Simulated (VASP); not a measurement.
# H on W(110): binding against coverage, part 4 of 10

Aim: adsorption energy and work function of H on W(110) from low coverage to a full layer.

VASP 6.6.1, plane waves and PAW; the level of theory is named at each step.

So far. Step 6 (The vacuum level, cell 1 x 1, k-mesh 10×10×1): The vacuum level lies 4.83 eV above the Fermi level at the upper face; the two faces differ by 0.12 eV, the step that the slab's dipole of -0.005 e·Å makes. Step 7 (Relaxing the adsorbate, coverage 1/1, k-mesh 10×10×1): The run ended after 12 ionic steps, 0.221 eV below its first step, once the forces on the free atoms met EDIFFG = -0.03.

## Step 8: The vacuum level with the adsorbate, coverage 1/1, k-mesh 10×10×1

Level of this step: PBE; plane waves and PAW (W, H) (VASP).

A static run like the clean slab's shows how the vacuum level shifts, by charge transfer, by any dipole of the adsorbate and by the slab's own rearrangement.

Input file INCAR:

```
SYSTEM = HW4
PREC = Normal
ENCUT = 320
EDIFF = 1E-06
NELM = 120
ISMEAR = 1
SIGMA = 0.15
LREAL = .FALSE.
ALGO = Fast
GGA = PE
NBANDS = 18
LASPH = .TRUE.
LORBIT = 11
LWAVE = .FALSE.
LCHARG = .FALSE.
KPAR = 8
IDIPOL = 3
LDIPOL = .TRUE.
DIPOL = 0.5 0.5 0.541
LVHAR = .TRUE.
LVACPOTAV = .TRUE.
```

Input file POSCAR:

```
HW4
1.0
    3.1720616382      0.0000000000      0.0000000000
    1.5860308191      2.2429862947      0.0000000000
    0.0000000000      0.0000000000     21.7289588841
W H
4 1
Selective dynamics
Direct
    0.5000000000      0.0000000000      0.3451615000  F F F
    0.0000000000      0.0000000000      0.4483871700  F F F
    0.5032001092      0.9935997816      0.5520343656  T T T
    0.0138569717      0.9722860565      0.6535829053  T T T
    0.3584421756      0.2831156488      0.7046263219  T T T
```

Input file KPOINTS:

```
Automatic mesh
0
Gamma
10 10 1
0 0 0
```

PAW data sets: W and H (PBE family, release 64).

The run is started by

```
> mpirun -np 8 vasp_std
```

Log:

```text
[... set-up lines as in an earlier step ...]
 entering main loop
       N       E                     dE             d eps       ncg     rms          rms(c)
DAV:   1     0.796333017771E+02    0.79633E+02   -0.73499E+03  1118   0.739E+02
DAV:   2    -0.476468030915E+02   -0.12728E+03   -0.12420E+03  1662   0.203E+02
DAV:   3    -0.560480422775E+02   -0.84012E+01   -0.82037E+01  1390   0.540E+01
DAV:   4    -0.564571713724E+02   -0.40913E+00   -0.40521E+00  1936   0.102E+01
DAV:   5    -0.564627971215E+02   -0.56257E-02   -0.55650E-02  1552   0.127E+00    0.407E+01
RMM:   6    -0.541836453855E+02    0.22792E+01   -0.32511E+00  1263   0.991E+00    0.179E+01
RMM:   7    -0.677476311789E+02   -0.13564E+02   -0.17186E+01  1705   0.141E+01    0.151E+01
RMM:   8    -0.542586852076E+02    0.13489E+02   -0.10636E+01  1685   0.125E+01    0.539E+00
RMM:   9    -0.532652605091E+02    0.99342E+00   -0.19752E+00  1432   0.638E+00    0.252E+00
RMM:  10    -0.532357494383E+02    0.29511E-01   -0.35986E-01  1570   0.320E+00    0.153E+00
RMM:  11    -0.532319943193E+02    0.37551E-02   -0.78914E-02  1737   0.107E+00    0.133E+00
RMM:  12    -0.532207541119E+02    0.11240E-01   -0.29165E-02  1453   0.732E-01    0.765E-01
RMM:  13    -0.532204121069E+02    0.34200E-03   -0.15648E-02  1623   0.471E-01    0.173E-01
RMM:  14    -0.532199982865E+02    0.41382E-03   -0.25007E-03  1535   0.220E-01    0.981E-02
RMM:  15    -0.532199754781E+02    0.22808E-04   -0.10928E-03  1641   0.122E-01    0.355E-02
RMM:  16    -0.532199893640E+02   -0.13886E-04   -0.31898E-04  1672   0.648E-02    0.273E-02
RMM:  17    -0.532199967181E+02   -0.73541E-05   -0.13709E-04  1651   0.410E-02    0.206E-02
RMM:  18    -0.532200258599E+02   -0.29142E-04   -0.23230E-04  1615   0.589E-02    0.285E-02
RMM:  19    -0.532200100280E+02    0.15832E-04   -0.43183E-05  1369   0.371E-02    0.123E-02
RMM:  20    -0.532200472175E+02   -0.37189E-04   -0.19984E-05  1459   0.158E-02    0.122E-02
RMM:  21    -0.532200743114E+02   -0.27094E-04   -0.86379E-06  1223   0.102E-02    0.732E-03
RMM:  22    -0.532201157654E+02   -0.41454E-04   -0.67157E-06  1206   0.104E-02    0.398E-03
RMM:  23    -0.532201380039E+02   -0.22239E-04   -0.34271E-06  1051   0.770E-03    0.189E-03
RMM:  24    -0.532201435702E+02   -0.55664E-05   -0.11293E-06   848   0.490E-03    0.128E-03
RMM:  25    -0.532201472450E+02   -0.36748E-05   -0.87331E-07   802   0.407E-03    0.149E-03
RMM:  26    -0.532201476070E+02   -0.36200E-06   -0.40625E-07   719   0.336E-03
 [... a notice as in an earlier step ...]

   1 F= -.53220148E+02 E0= -.53220793E+02  d E =0.193689E-02
```

It took 5 s on 8 MPI ranks of Intel Xeon 6975P-C (Granite Rapids), shared host; peak memory 1.4 GiB; 36 s of CPU time.

From OUTCAR (step 8):

```text
   NELECT =      25.0000    total number of electrons

 dipolmoment           0.000000      0.000000     -0.021026 electrons x Angstroem

 E-fermi :   0.6711

 k-point     1 :       0.0000    0.0000    0.0000
  band No.  band energies     occupation
    ...
      9      -0.8713      2.00000
     10      -0.7998      2.00000
     11      -0.6792      2.00000
     12      -0.4857      2.00000
     13      -0.0973      2.00000
     14       0.9326     -0.03339
     15       1.3788     -0.00000
     16       2.1279     -0.00000
     17       2.4070     -0.00000
     18       2.8565     -0.00000

  Total       -6.0492591     -2.8077837     -1.8778061      0.0000000      0.0302414      0.0000000
  in kB      -62.6910600    -29.0982637    -19.4605080      0.0000000      0.3134048      0.0000000
  external PRESSURE =     -37.0832772 kB  Pullay stress =       0.0000000 kB

 POSITION                                       TOTAL-FORCE (eV/Angst)
 -----------------------------------------------------------------------------------
      1.58603      0.00000      7.50000         0.000000      0.017951      0.646791
      0.00000      0.00000      9.74299         0.000000     -0.036395     -0.640463
      3.17206      2.22863     11.99513         0.000000      0.005407     -0.010095
      1.58603      2.18082     14.20168         0.000000      0.005834      0.011591
      1.58603      0.63502     15.31080        -0.000000      0.007203     -0.007824
 -----------------------------------------------------------------------------------
    total drift:                                0.000002     -0.000390      0.000456

  FREE ENERGIE OF THE ION-ELECTRON SYSTEM (eV)
  ---------------------------------------------------
  free  energy   TOTEN  =       -53.2201476070 eV

  energy  without entropy=      -53.2220844928  energy(sigma->0) =      -53.22079324

 vacuum level on the upper side and lower side of the slab         5.097         5.629

[... 7 parts as in an earlier step ...]

[... 10 further parts left out ...]
```

Numbers from this step:

* electronic cycles: 26
* Fermi energy: 0.6711 eV
* dipole moment: 0, 0, -0.02103 e·Å
* vacuum levels: 5.097, 5.629 eV
* work functions of the upper and lower face: 4.426, 4.958 eV

Zero at the Fermi level. Planar average of the electrostatic potential against height:

height (Å), planar average of the electrostatic potential (eV) and a bar from the least value:
```
      0.0        4.4 #############################
      0.5        4.5 #############################
      1.0        4.9 ##############################
      1.5        5.0 ##############################
      2.0        5.0 ##############################
      2.5        5.0 ##############################
      3.0        5.0 ##############################
      3.5        5.0 ##############################
      4.0        4.9 ##############################
      4.5        4.9 ##############################
      5.0        4.8 ##############################
      5.5        4.4 #############################
      6.0        3.0 ###########################
      6.5       -1.3 ###################
      7.0       -8.2 #######
      7.5      -11.8 #
      8.0       -8.4 #######
      8.5       -2.9 #################
      9.0       -5.5 ############
      9.5      -11.6 ##
     10.0      -11.4 ##
     10.5       -5.4 ############
     11.0       -3.1 ################
     11.5       -8.9 ######
     12.0      -12.5 
     12.5       -8.7 ######
     13.0       -3.2 ################
     13.5       -6.1 ###########
     14.0      -11.8 #
     14.5      -11.2 ##
     15.0       -6.0 ###########
     15.5       -0.8 ####################
     16.0        3.1 ###########################
     16.5        4.1 #############################
     17.0        4.3 #############################
     17.5        4.4 #############################
     18.0        4.4 #############################
     18.5        4.4 #############################
     19.0        4.4 #############################
     19.5        4.4 #############################
     20.0        4.4 #############################
     20.5        4.4 #############################
     21.0        4.4 #############################
     21.5        4.4 #############################
```

Force by atom:

| atom | x (eV/Å) | y (eV/Å) | z (eV/Å) | size |
| --- | --- | --- | --- | --- |
| W1 | 0.000 | 0.018 | 0.647 | 0.647 |
| W2 | 0.000 | -0.036 | -0.640 | 0.641 |
| W3 | 0.000 | 0.005 | -0.010 | 0.011 |
| W4 | 0.000 | 0.006 | 0.012 | 0.013 |
| H5 | 0.000 | 0.007 | -0.008 | 0.011 |

At the end the adsorbate's closest contact with the slab is H-W at 1.90 Å, 1.55 Å to the side of the slab's atom, and its lowest atom lies 1.11 Å above the highest atom of the slab.

The vacuum level lies 4.43 eV above the Fermi level at the upper face; the two faces differ by 0.53 eV, the step that the slab's dipole of -0.021 e·Å makes.

VASP counts the dipole in electrons times Å, so a positive number points the physical dipole along −c.

The program found no field-free point at its default tolerance, but its printed level agrees with the flat part of the planar average.

## Step 9: Surface relaxation, cell 2 x 2, k-mesh 5×5×1

This step: PBE; plane waves and PAW (W) (VASP 6.6.1).

System of this step: W(110). The cell holds 16 atoms: 16 W. Cell: a = 6.344 Å, b = 5.494 Å, c = 21.729 Å, α = 90.0°, β = 90.0°, γ = 54.7°. It derives from W. 4 layers of bcc W, cut at this functional's lattice. Vacuum lies along c.

Input file INCAR:

```
SYSTEM = W
PREC = Normal
ENCUT = 320
EDIFF = 1E-05
NELM = 120
ISMEAR = 1
SIGMA = 0.15
LREAL = Auto
ALGO = Fast
GGA = PE
NBANDS = 64
LASPH = .TRUE.
LORBIT = 11
LWAVE = .FALSE.
LCHARG = .FALSE.
KPAR = 2
NCORE = 4
IBRION = 2
NSW = 30
ISIF = 2
EDIFFG = -0.03
POTIM = 0.4
MAXMIX = 40
IDIPOL = 3
LDIPOL = .TRUE.
DIPOL = 0.5 0.5 0.5
```

Input file POSCAR:

```
W
1.0
    6.3441232764      0.0000000000      0.0000000000
    3.1720616382      4.4859725894      0.0000000000
    0.0000000000      0.0000000000     21.7289588841
W
16
Selective dynamics
Direct
    0.7500000000      0.5000000000      0.3451615000  F F F
    0.2500000000      0.5000000000      0.3451615000  F F F
    0.7500000000      0.0000000000      0.3451615000  F F F
    0.2500000000      0.0000000000      0.3451615000  F F F
    0.0000000000      0.0000000000      0.4483871700  F F F
    0.5000000000      0.0000000000      0.4483871700  F F F
    0.0000000000      0.5000000000      0.4483871700  F F F
    0.5000000000      0.5000000000      0.4483871700  F F F
    0.7500000000      0.5000000000      0.5516128300  T T T
    0.2500000000      0.5000000000      0.5516128300  T T T
    0.7500000000      0.0000000000      0.5516128300  T T T
    0.2500000000      0.0000000000      0.5516128300  T T T
    0.0000000000      0.0000000000      0.6548385000  T T T
    0.5000000000      0.0000000000      0.6548385000  T T T
    0.0000000000      0.5000000000      0.6548385000  T T T
    0.5000000000      0.5000000000      0.6548385000  T T T
```

Input file KPOINTS:

```
Automatic mesh
0
Gamma
5 5 1
0 0 0
```

Potentials, in the order of the species: W (PBE family, release 64).

The run is started by

```
> mpirun -np 8 vasp_std
```

Log:

```text
[banner, memory and clock lines left out]
running    8 mpi-ranks, on    1 nodes
[...]
LDA part: xc-table for (Slater+PW92), standard interpolation
 POSCAR, INCAR and KPOINTS ok, starting setup
[...]
entering main loop
       N       E                     dE             d eps       ncg     rms          rms(c)
DAV:   1     0.355887517160E+03    0.35589E+03   -0.28070E+04  1152   0.823E+02
DAV:   2    -0.153450922609E+03   -0.50934E+03   -0.48047E+03  1640   0.216E+02
DAV:   3    -0.204428891351E+03   -0.50978E+02   -0.48766E+02  1408   0.670E+01
DAV:   4    -0.208526756814E+03   -0.40979E+01   -0.40261E+01  1984   0.157E+01
[...]
RMM:  24    -0.196236794573E+03   -0.29859E-04   -0.48721E-06   693   0.570E-03    0.423E-03
RMM:  25    -0.196236805525E+03   -0.10952E-04   -0.18382E-06   584   0.438E-03    0.202E-03
RMM:  26    -0.196236808662E+03   -0.31372E-05   -0.93326E-07   457   0.305E-03
   1 F= -.19623681E+03 E0= -.19623478E+03  d E =-.196237E+03
[... from here on, the cycles between the ionic steps are left out ...]
   2 F= -.19634634E+03 E0= -.19634499E+03  d E =-.109535E+00
   3 F= -.19635801E+03 E0= -.19635588E+03  d E =-.121202E+00
   4 F= -.19635804E+03 E0= -.19635584E+03  d E =-.121231E+00
   5 F= -.19636404E+03 E0= -.19636200E+03  d E =-.600367E-02
   6 F= -.19637626E+03 E0= -.19637472E+03  d E =-.182189E-01
   7 F= -.19637294E+03 E0= -.19637266E+03  d E =-.149052E-01
   8 F= -.19637955E+03 E0= -.19637848E+03  d E =-.215084E-01
   9 F= -.19637956E+03 E0= -.19637852E+03  d E =-.215219E-01
  10 F= -.19637957E+03 E0= -.19637882E+03  d E =-.713335E-05
  11 F= -.19637970E+03 E0= -.19637881E+03  d E =-.143031E-03
[...]
reached required accuracy - stopping structural energy minimisation
```

Wall time 54 s (8 MPI ranks); peak memory 1.5 GiB; 7 min of CPU time.

Parts of OUTCAR (step 9):

```text
  Total      -23.3363013    -13.5939057     -7.2093471      0.0000000      0.0000000      0.0000000
  in kB      -60.4610184    -35.2198652    -18.6783871      0.0000000      0.0000000      0.0000000
  external PRESSURE =     -38.1197569 kB  Pullay stress =       0.0000000 kB

 POSITION                                       TOTAL-FORCE (eV/Angst)
 -----------------------------------------------------------------------------------
      6.34412      2.24299      7.50000         0.000000     -0.000000      0.683545
      3.17206      2.24299      7.50000         0.000000     -0.000000      0.683545
      4.75809      0.00000      7.50000         0.000000      0.000000      0.683545
      1.58603      0.00000      7.50000        -0.000000     -0.000000      0.683545
      0.00000      0.00000      9.74299         0.000000      0.000000     -0.684102
      3.17206      0.00000      9.74299         0.000000      0.000000     -0.684102
      1.58603      2.24299      9.74299         0.000000     -0.000000     -0.684102
      4.75809      2.24299      9.74299         0.000000      0.000000     -0.684102
      6.34412      2.24299     11.99386         0.000000      0.000000     -0.003043
      3.17206      2.24299     11.99386         0.000000      0.000000     -0.003043
      4.75809      0.00000     11.99386         0.000000      0.000000     -0.003043
      1.58603      0.00000     11.99386         0.000000      0.000000     -0.003043
      0.00000      0.00000     14.14394        -0.000000      0.000000      0.003600
      3.17206      0.00000     14.14394        -0.000000     -0.000000      0.003600
      1.58603      2.24299     14.14394         0.000000      0.000000      0.003600
      4.75809      2.24299     14.14394        -0.000000     -0.000000      0.003600
 -----------------------------------------------------------------------------------
    total drift:                                0.000000     -0.000000     -0.005958

  FREE ENERGIE OF THE ION-ELECTRON SYSTEM (eV)
  ---------------------------------------------------
  free  energy   TOTEN  =      -196.3797043964 eV

  energy  without entropy=     -196.3770353535  energy(sigma->0) =     -196.37881472

[... 1 part as in an earlier step ...]

[... 3 further parts left out ...]
[key lines of the parts left out:]
E-fermi :   0.4087
```

Step by step:

| step | energy less that of the first step (eV) | largest force (eV/Å) |
| --- | --- | --- |
| 1 | 0.0000 | 0.7305 |
| 2 | -0.1095 | 0.3318 |
| 3 | -0.1212 | 0.1464 |
| 4 | -0.1212 | 0.1472 |
| 5 | -0.1272 | 0.1286 |
| 6 | -0.1394 | 0.0741 |
| 7 | -0.1361 | 0.1103 |
| 8 | -0.1427 | 0.0352 |
| 9 | -0.1428 | 0.0318 |
| 10 | -0.1428 | 0.0341 |
| 11 | -0.1429 | 0.0036 |

The atoms that moved most (Å):

| atom | dx | dy | dz | length |
| --- | --- | --- | --- | --- |
| W13 | 0.000 | 0.000 | -0.085 | 0.085 |
| W14 | 0.000 | 0.000 | -0.085 | 0.085 |
| W15 | 0.000 | 0.000 | -0.085 | 0.085 |
| W16 | 0.000 | 0.000 | -0.085 | 0.085 |
| W9 | 0.000 | 0.000 | 0.008 | 0.008 |
| W10 | 0.000 | 0.000 | 0.008 | 0.008 |
| W11 | 0.000 | 0.000 | 0.008 | 0.008 |
| W12 | 0.000 | 0.000 | 0.008 | 0.008 |

The relaxed structure:

```cif
data_structure
_symmetry_space_group_name_H-M 'P 1'
_symmetry_Int_Tables_number 1
_cell_length_a 6.3441
_cell_length_b 5.4942
_cell_length_c 21.7290
_cell_angle_alpha 90.000
_cell_angle_beta 90.000
_cell_angle_gamma 54.736
_cell_volume 618.40
loop_
_atom_site_label
_atom_site_type_symbol
_atom_site_fract_x
_atom_site_fract_y
_atom_site_fract_z
_atom_site_occupancy
W1 W 0.75000 0.50000 0.34516 1
W2 W 0.25000 0.50000 0.34516 1
W3 W 0.75000 0.00000 0.34516 1
W4 W 0.25000 0.00000 0.34516 1
W5 W 0.00000 0.00000 0.44839 1
W6 W 0.50000 0.00000 0.44839 1
W7 W 0.00000 0.50000 0.44839 1
W8 W 0.50000 0.50000 0.44839 1
W9 W 0.75000 0.50000 0.55198 1
W10 W 0.25000 0.50000 0.55198 1
W11 W 0.75000 0.00000 0.55198 1
W12 W 0.25000 0.00000 0.55198 1
W13 W 0.00000 0.00000 0.65093 1
W14 W 0.50000 0.00000 0.65093 1
W15 W 0.00000 0.50000 0.65093 1
W16 W 0.50000 0.50000 0.65093 1
```

The run ended after 11 ionic steps, 0.143 eV below its first step, once the forces on the free atoms met EDIFFG = -0.03.

(Part 4 of 10 ends here.)

[Lines on the potential files, build, host, timing and source positions are cut from VASP's logs without a mark.]

[Logs are printed without paths, hosts, clocks, repeated set-up lines and the standing remarks that a program may print on its own settings, such as how far it seeks lower states.]

[Hosts, paths, dates, database ids (printed as entryN), source tags and the programs' standing remarks are cut or masked in the printed files.]

[Runs that stopped without an error message from VASP are left out.]

[In band tables of VASP the shares of atoms and orbitals are scaled to a sum of 1 inside the atoms' spheres.]
